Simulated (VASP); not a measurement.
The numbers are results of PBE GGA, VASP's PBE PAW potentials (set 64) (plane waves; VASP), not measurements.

The input files of a VASP run:

### KPOINTS
```
Automatic
0
gamma
16 16 16
```

**POSCAR**
```
Cu
3.5932020
  0.0000000000   0.4947570440   0.4953164336
  0.5000000000   0.0000000000   0.4953164336
  0.5000000000   0.4947570440   0.0000000000
Cu
1
Direct
  0.0000000000   0.0000000000   0.0000000000
```

**INCAR**
```
# general
SYSTEM   =  Cu
PREC     =  Single
ENCUT    =  400   # plane-wave cut-off (eV)
LREAL    =  .False.   # projection in real space or not
LASPH    =  .True.

# electronic loop
EDIFF    =  1E-6   # SCF stop (eV)
NELM     =  100   # most electronic steps
ALGO     =  Normal
LMAXMIX  =  4

# smearing
ISMEAR   =  1   # Methfessel-Paxton
SIGMA    =  0.1   # width (eV)

# functional
GGA      =  PE   # PBE

# ions
ISIF     =  2   # forces and stress, cell fixed

# output
LWAVE    =  .False.
LCHARG   =  .False.
```

POTCAR, in this order: Cu (PBE.64 set). Program: vasp_std.

The resulting files:

File OUTCAR:
```
 ion  position               nearest neighbor table
   1  0.000  0.000  0.000-
  LATTYP: Found a face centered orthorhombic cell.
 ALAT       =     3.5555240000
 B/A-ratio  =     1.0011306350
 C/A-ratio  =     1.0105970315
 Subroutine PRICEL returns:
 Original cell was already a primitive cell.
 Subroutine GETGRP returns: Found  8 space group operations
The static configuration has the point symmetry D_2h.
The dynamic configuration has the point symmetry D_2h.
 Subroutine INISYM returns: Found  8 space group operations
 Subroutine IBZKPT returns following result:
 Found    621 irreducible k-points:

 Following reciprocal coordinates:
            Coordinates               Weight
  0.000000  0.000000  0.000000      1.000000
  0.062500 -0.000000  0.000000      8.000000
  0.125000 -0.000000  0.000000      8.000000
  0.187500  0.000000  0.000000      8.000000
  0.250000 -0.000000  0.000000      8.000000
  0.312500 -0.000000  0.000000      8.000000
  0.375000  0.000000  0.000000      8.000000
  0.437500  0.000000  0.000000      8.000000
...
```

OSZICAR:
```
       N       E                     dE             d eps       ncg     rms          rms(c)
DAV:   1     0.304721022696E+02    0.30472E+02   -0.48965E+03 11611   0.170E+03
DAV:   2    -0.428942273838E+01   -0.34762E+02   -0.32935E+02 11205   0.180E+02
DAV:   3    -0.462686667741E+01   -0.33744E+00   -0.33659E+00 12973   0.257E+01
DAV:   4    -0.462901010745E+01   -0.21434E-02   -0.21432E-02 13153   0.181E+00
DAV:   5    -0.462903502935E+01   -0.24922E-04   -0.24921E-04 12801   0.158E-01    0.771E+00
DAV:   6    -0.406679293551E+01    0.56224E+00   -0.16255E+01 11771   0.941E+01    0.370E+00
DAV:   7    -0.372892882628E+01    0.33786E+00   -0.24610E+00 11899   0.362E+01    0.613E-01
DAV:   8    -0.371683220558E+01    0.12097E-01   -0.46125E-03 11974   0.105E+00    0.288E-01
DAV:   9    -0.371537230272E+01    0.14599E-02   -0.10111E-02 12369   0.216E+00    0.317E-02
DAV:  10    -0.371537338498E+01   -0.10823E-05   -0.47943E-05 16523   0.142E-01    0.844E-03
DAV:  11    -0.371537208219E+01    0.13028E-05   -0.11688E-06  7765   0.240E-02    0.362E-04
DAV:  12    -0.371537211279E+01   -0.30597E-07   -0.51888E-08  6110   0.299E-03
   1 F= -.37153721E+01 E0= -.37153383E+01  d E =-.101291E-03
```

### OUTCAR
```
------------------------ aborting loop because EDIFF is reached ----------------------------------------
  FORCE on cell =-STRESS in cart. coord.  units (eV):
  Direction    XX          YY          ZZ          XY          YZ          ZX
  --------------------------------------------------------------------------------------
  Total        0.5361273      0.5907877      0.5882977      0.0000000     -0.0000000      0.0000000
  in kB       75.5542489     83.2573089     82.9064092      0.0000000     -0.0000000      0.0000000
  external PRESSURE =      80.5726557 kB  Pullay stress =       0.0000000 kB
  volume of cell :       11.37
      direct lattice vectors                 reciprocal lattice vectors
     0.000000000  1.777762000  1.779772000    -0.278303307  0.281252496  0.280934861
     1.796601000  0.000000000  1.779772000     0.278303307 -0.281252496  0.280934861
     1.796601000  1.777762000  0.000000000     0.278303307  0.281252496 -0.280934861
 POSITION                                       TOTAL-FORCE (eV/Angst)
 -----------------------------------------------------------------------------------
      0.00000      0.00000      0.00000         0.000000      0.000000      0.000000
 -----------------------------------------------------------------------------------
    total drift:                               -0.000000     -0.000000     -0.000000
  FREE ENERGIE OF THE ION-ELECTRON SYSTEM (eV)
  ---------------------------------------------------
  free  energy   TOTEN  =        -3.7153721128 eV

  energy  without entropy=       -3.7152708221  energy(sigma->0) =       -3.71533835
```
(Selected blocks of OUTCAR.)

The compound is Cu in the fcc structure. The cell was not relaxed at this level, and is slightly strained from cubic to face-centred orthorhombic. The run is one of a series of settings (PREC = Single against the base run), some of them coarse on purpose.
